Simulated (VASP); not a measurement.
These are PBEsol GGA, VASP's PBE PAW potentials (set 64) (plane waves; VASP) values and carry that method's errors.

VASP ran on this input.

### KPOINTS
```
k-points along high-symmetry lines
10
Line-mode
Reciprocal
  0.000000   0.000000   0.000000 ! GAMMA
  0.500000  -0.000000   0.000000 ! M

  0.500000  -0.000000   0.000000 ! M
  0.333333   0.333333   0.000000 ! K

  0.333333   0.333333   0.000000 ! K
  0.000000   0.000000   0.000000 ! GAMMA

  0.000000   0.000000   0.000000 ! GAMMA
  0.000000   0.000000   0.500000 ! A

  0.000000   0.000000   0.500000 ! A
  0.500000  -0.000000   0.500000 ! L

  0.500000  -0.000000   0.500000 ! L
  0.333333   0.333333   0.500000 ! H

  0.333333   0.333333   0.500000 ! H
  0.000000   0.000000   0.500000 ! A

  0.500000  -0.000000   0.500000 ! L
  0.500000  -0.000000   0.000000 ! M

  0.333333   0.333333   0.500000 ! H
  0.333333   0.333333   0.000000 ! K
```

**INCAR**
```
SYSTEM  =  NiSb
PREC  =  Accurate; ENCUT  =  400; LREAL  =  .False.
LASPH  =  .True.; ICHARG  =  11
EDIFF  =  1E-7; NELM  =  100; ALGO  =  Normal
LMAXMIX  =  4
ISMEAR  =  0; SIGMA  =  0.05
GGA  =  PS
LWAVE  =  .False.; LCHARG  =  .False.; LORBIT  =  11
```

POSCAR:
```
NiSb
1.0
  3.3015007759   0.0000000000   0.0000000000
 -1.6507503879   2.8591834376   0.0000000000
  0.0000000000   0.0000000000   8.1348364200
Ni Sb
2 2
direct
  0.3333330000   0.6666670000   0.0347532825
  0.6666670000   0.3333330000   0.5347532825
  0.3333330000   0.6666670000   0.3402467175
  0.6666670000   0.3333330000   0.8402467175
```

POTCAR, in this order: Ni Sb (PBE.64 set). Program: vasp_std. Read from the step before: CHGCAR.

Output of the run:

**OSZICAR**
```
       N       E                     dE             d eps       ncg     rms          rms(c)
DAV:   1     0.141797597709E+03    0.14180E+03   -0.11156E+04  3420   0.134E+03
DAV:   2    -0.144248908572E+02   -0.15622E+03   -0.15226E+03  3453   0.292E+02
DAV:   3    -0.217393732710E+02   -0.73145E+01   -0.70496E+01  3929   0.748E+01
DAV:   4    -0.219186925590E+02   -0.17932E+00   -0.17841E+00  3816   0.112E+01
DAV:   5    -0.219237431201E+02   -0.50506E-02   -0.50489E-02  4161   0.197E+00
DAV:   6    -0.219239372367E+02   -0.19412E-03   -0.19411E-03  4299   0.335E-01
DAV:   7    -0.219239431339E+02   -0.58972E-05   -0.58976E-05  4475   0.505E-02
DAV:   8    -0.219239433022E+02   -0.16830E-06   -0.16832E-06  3342   0.680E-03
DAV:   9    -0.219239433085E+02   -0.63096E-08   -0.62755E-08  2560   0.147E-03
   1 F= -.21923943E+02 E0= -.21922916E+02  d E =-.205538E-02
```

### OUTCAR
```
 val. band max:        7.8957760339   @ k =   0.4259   0.1481   0.5000

 cond. band min:       7.9491104580   @ k =   0.2963   0.2963   0.0000



 k-point     1 :       0.0000    0.0000    0.0000
  band No.  band energies     occupation
      1      -4.3546      2.00000
      2      -3.5898      2.00000
      3       1.6940      2.00000
      4       4.3910      2.00000
      5       5.9762      2.00000
      6       6.1024      2.00000
      7       6.1024      2.00000
      8       6.2876      2.00000
      9       6.2876      2.00000
     10       6.5376      2.00000
     11       6.5376      2.00000
     12       6.5406      2.00000
     13       6.5406      2.00000
     14       7.0926      2.00000
     15       9.7875      0.00000
     16      12.9664      0.00000
     17      12.9664      0.00000
     18      13.8924      0.00000
     19      13.8924      0.00000

 k-point     2 :       0.0556    0.0000    0.0000
  band No.  band energies     occupation
      1      -4.2991      2.00000
      2      -3.5367      2.00000
      3       1.7517      2.00000
      4       4.4168      2.00000
      5       5.9703      2.00000
      6       6.0478      2.00000
      7       6.0975      2.00000
      8       6.2647      2.00000
      9       6.2926      2.00000
     10       6.5167      2.00000
     11       6.5306      2.00000
     12       6.5392      2.00000
     13       6.5510      2.00000
     14       7.1767      2.00000
     15       9.8209      0.00000
     16      12.4796      0.00000
     17      12.7808      0.00000
     18      13.3947      0.00000
     19      13.7617      0.00000

 k-point     3 :       0.1111    0.0000    0.0000
  band No.  band energies     occupation
      1      -4.1333      2.00000
      2      -3.3781      2.00000
      3       1.9234      2.00000
      4       4.4886      2.00000
      5       5.9108      2.00000
      6       5.9449      2.00000
      7       6.0795      2.00000
      8       6.1974      2.00000
...
```

This is a metal: 14 bands are filled at Γ but 16 at M. The "val. band max" and "cond. band min" lines only give the highest filled and lowest empty levels on the path, not the edges of a gap.

The density is held fixed in this step, so its total energy and stress have no physical meaning. Unless said otherwise, spin-orbit coupling is left out, though it shifts the bands of the heavy elements here.

The structure was generated: NiSb was put into the wurtzite type (P6_3mc), which need not be its known phase. It was relaxed first, which changed the volume by -31 % and left c/a at 2.46, far above that of ideal wurtzite. The run is not spin-polarised, so no magnetic state was tried.
